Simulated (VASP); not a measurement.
These are optB88-vdW, VASP's PBE PAW potentials (set 64) (plane waves; VASP) values and carry that method's errors. For the first row: Settings: 520 eV cut-off, 12×12×12 Γ-centred mesh, first-order Methfessel-Paxton smearing of 0.10 eV, potentials Ti_sv Co.

```csv
system,energy (eV/atom)
TiCo (CsCl type),-5.0114
Ti (hcp),-4.7930
Co (hcp),-4.3841
```

The references are the elements' solids at the same level; no temperature or zero-point terms are added.

Task: What is the formation energy per atom of TiCo?

Result: The references average (1×(-4.7930) + 1×(-4.3841))/2 = -4.5885 eV, so the formation energy is -5.0114 − (-4.5885) = -0.423 eV/atom.
